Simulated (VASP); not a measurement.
# From VASP inputs to the unnamed code: GaBAs₂ (ordered alloy on zincblende lattice)

INCAR

```
LELF = .TRUE.
SIGMA = 0.02
ENCUT = 520
LWAVE = .FALSE.
ISMEAR = -1
ISIF = 2
LASPH = .TRUE.
GGA = PE
LREAL = .FALSE.
LCHARG = .TRUE.
PREC = Accurate
NBANDS = 21
EDIFF = 1E-7
IBRION = -1
NSW = 0
NELM = 120
```

KPOINTS

```
KPOINTS created by Atomic Simulation Environment
0
Gamma
8 8 8
0 0 0
```

KPOINTS_OPT

```
special points
10
Reciprocal
0.0000000000 0.0000000000 0.0000000000 1
0.5000000000 0.0000000000 0.0000000000 1
0.5000000000 0.1868534383 -0.1868534383 1
0.8131465617 0.5000000000 0.1868534383 1
0.5000000000 0.5000000000 0.5000000000 1
0.3434267192 0.0000000000 -0.3434267192 1
0.6565732808 0.3434267192 0.0000000000 1
0.5000000000 0.5000000000 0.0000000000 1
0.6565732808 0.6565732808 0.1868534383 1
0.8131465617 0.3434267192 0.3434267192 1
```

POSCAR

```
B  Ga As
 1.0000000000000000
     1.8475396855605162    1.0666775347803847    6.1299097922885428
    -1.8475396855605162    1.0666775347803847    6.1299097922885428
     0.0000000000000000   -2.1333550696102588    6.1299097922799310
 B   Ga  As
   1   1   2
Cartesian
  1.8475396855605160  1.0666775347804782  6.0952470926130555
  0.0000000000000001 -0.0000000000247101  9.1820141796114054
  0.0000000000000001 -0.0000000000181567  6.7468080593128619
  0.0000000000000001 -0.0000000000438326 16.2878668702509977
```

VASP ran with the recommended PBE PAW datasets (26 valence electrons in the cell).

Q: Write an unnamed-code input for this cell and level of theory.

A: 

```yaml
crystal:
  lattice:
    - [1.8475396856, 1.0666775348, 6.1299097923]
    - [-1.8475396856, 1.0666775348, 6.1299097923]
    - [0.0, -2.1333550696, 6.1299097923]
  atoms:
    - { symbol: B, position: [0.9981151055, -0.0018848945, -0.0018848945] }
    - { symbol: Ga, position: [0.4993012127, 0.4993012127, 0.4993012127] }
    - { symbol: As, position: [0.3668791379, 0.3668791379, 0.3668791379] }
    - { symbol: As, position: [0.8857045439, 0.8857045439, 0.8857045439] }
kpoints:
  mp_grid: { grid: [8, 8, 8] }
  band_path:
    path:
      - [[0.0, 0.0, 0.0], [0.5, 0.0, 0.0], [0.5, 0.1868534383, -0.1868534383]]
      - [[0.8131465617, 0.5, 0.1868534383], [0.5, 0.5, 0.5], [0.0, 0.0, 0.0], [0.3434267192, 0.0, -0.3434267192]]
      - [[0.6565732808, 0.3434267192, 0.0], [0.5, 0.5, 0.0], [0.6565732808, 0.6565732808, 0.1868534383], [0.5, 0.5, 0.5]]
      - [[0.5, 0.0, 0.0], [0.8131465617, 0.3434267192, 0.3434267192]]
    npoints: 10
hamiltonian:
  xc: pbe
scf:
  occupations: { method: fermi_dirac, width: 0.02 }
  n_extra_bands: 5
output:
  forces: true
  stress: true
  eigenvalues: true
```

Other inputs would serve too.

```
                                VASP    unnamed
gap between bands v and c    0.35 eV    0.36 eV
         least direct gap    0.35 eV    0.36 eV
                 pressure    2.8 GPa    2.5 GPa
            largest force  0.18 eV/Å  0.21 eV/Å
```

The two codes use different PAW datasets and cutoffs. VASP's cell holds 26 valence electrons and the unnamed code's 46. The unnamed code's stress includes a Pulay correction; VASP's doesn't. The unnamed code solved a whole band path, VASP its corner points and band edges.

The PBE single point behind this (4 atoms in its input) took 3.7 min on one MPI rank of Intel Xeon Platinum 8488C. The command was `mpirun -np 1 vasp_std`. The host was shared with other jobs, which can slow a run.
